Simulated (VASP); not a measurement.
Calculation: PBEsol GGA, VASP's PBE PAW potentials (set 64) (plane waves; VASP).

VASP ran on this input.

### KPOINTS
```
Regular mesh
0
G
4 5 1
```

### POSCAR
```
HgS(110) slab
1
    5.8887472990     0.0000000000     0.0000000000
    0.0000000000     4.1639734801     0.0000000000
    0.0000000000     0.0000000000    27.5912714823
Hg S
6 6
Direct
  0.9470680914   0.0000000000   0.6684890818
  0.5085649600   0.5000000000   0.6202567130
  0.0087631152   0.0000000000   0.5314410902
  0.5087631152   0.5000000000   0.4685589098
  0.0085649600   0.0000000000   0.3797432870
  0.4470680914   0.5000000000   0.3315109182
  0.2656825306   0.0000000000   0.6094708050
  0.7553082374   0.5000000000   0.6943757943
  0.2646130653   0.0000000000   0.4585646968
  0.7646130653   0.5000000000   0.5414353032
  0.2553082374   0.0000000000   0.3056242057
  0.7656825306   0.5000000000   0.3905291950
```

**INCAR**
```
LWAVE=F
LMAXMIX=6
LREAL=F
NELM=100   # most electronic steps
GGA=PS
ENCUT=400
LVHAR=T
LORBIT=11   # lm-projected
ALGO=Normal   # blocked Davidson
SYSTEM=HgS(110) slab
LDIPOL=T
EDIFF=1E-6   # SCF stop (eV)
IDIPOL=3
PREC=Normal
LCHARG=F
ISMEAR=0
NELMIN=4
SIGMA=0.05   # width (eV)
DIPOL=0.5 0.5 0.5
LASPH=T
```

POTCAR, in this order: Hg S (PBE.64 set). Program: vasp_std. Read from the step before: WAVECAR.

The resulting files:

**OSZICAR**
```
       N       E                     dE             d eps       ncg     rms          rms(c)
DAV:   1    -0.309295896356E+02   -0.30930E+02   -0.45620E-05  1328   0.357E-02    0.109E-02
DAV:   2    -0.309295868992E+02    0.27364E-05   -0.10721E-05  1224   0.252E-02    0.563E-03
DAV:   3    -0.309295864364E+02    0.46275E-06   -0.23173E-06   952   0.633E-03    0.403E-03
DAV:   4    -0.309295863820E+02    0.54375E-07   -0.61418E-07   712   0.360E-03
   1 F= -.30929586E+02 E0= -.30929586E+02  d E =-.171312E-09
```

File OUTCAR:
```
------------------------ aborting loop because EDIFF is reached ----------------------------------------
  FORCE on cell =-STRESS in cart. coord.  units (eV):
  Direction    XX          YY          ZZ          XY          YZ          ZX
  --------------------------------------------------------------------------------------
  Total       -0.1005435     -0.8766628      0.0462751      0.0000000      0.0000000      0.0000000
  in kB       -0.2381015     -2.0760633      0.1095862      0.0000000      0.0000000      0.0000000
  external PRESSURE =      -0.7348595 kB  Pullay stress =       0.0000000 kB
  volume of cell :      676.55
      direct lattice vectors                 reciprocal lattice vectors
     5.888747299  0.000000000  0.000000000     0.169815404  0.000000000  0.000000000
     0.000000000  4.163973480  0.000000000     0.000000000  0.240155228  0.000000000
     0.000000000  0.000000000 27.591271482     0.000000000  0.000000000  0.036243346
 POSITION                                       TOTAL-FORCE (eV/Angst)
 -----------------------------------------------------------------------------------
      5.57704      0.00000     18.44446        -0.024030      0.000000      0.004948
      2.99481      2.08199     17.11367         0.005258      0.000000      0.049192
      0.05160      0.00000     14.66314         0.032995      0.000000     -0.015267
      2.99598      2.08199     12.92814         0.032995      0.000000      0.015267
      0.05044      0.00000     10.47760         0.005258      0.000000     -0.049192
      2.63267      2.08199      9.14681        -0.024030      0.000000     -0.004948
      1.56454      0.00000     16.81607         0.006169      0.000000     -0.052472
      4.44782      2.08199     19.15871         0.030919      0.000000      0.021295
      1.55824      0.00000     12.65238        -0.051310      0.000000      0.033410
      4.50261      2.08199     14.93889        -0.051310      0.000000     -0.033410
      1.50345      0.00000      8.43256         0.030919      0.000000     -0.021295
      4.50891      2.08199     10.77520         0.006169      0.000000      0.052472
 -----------------------------------------------------------------------------------
    total drift:                                0.003397      0.000000     -0.000004
  FREE ENERGIE OF THE ION-ELECTRON SYSTEM (eV)
  ---------------------------------------------------
  free  energy   TOTEN  =       -30.9295863820 eV

  energy  without entropy=      -30.9295863819  energy(sigma->0) =      -30.92958638

 total charge

# of ion       s       p       d       tot
------------------------------------------
    1        0.741   0.391   9.371  10.502
    2        0.684   0.416   9.389  10.489
    3        0.682   0.412   9.392  10.486
    4        0.682   0.412   9.392  10.486
    5        0.684   0.416   9.389  10.489
    6        0.741   0.391   9.371  10.502
    7        1.337   2.293   0.000   3.630
    8        1.349   2.267   0.000   3.616
    9        1.338   2.288   0.000   3.626
   10        1.338   2.288   0.000   3.626
   11        1.349   2.267   0.000   3.616
   12        1.337   2.293   0.000   3.630
--------------------------------------------------
tot         12.262  16.132  56.305  84.698
```
(Selected blocks of OUTCAR.)

This is a static run, and its electronic steps converged. The atoms are not fully relaxed: forces of up to 0.06 eV/Å remain.

The cell is a thin slab with vacuum, built from HgS (zinc blende, metacinnabar; cinnabar is the stable form): (110) face.
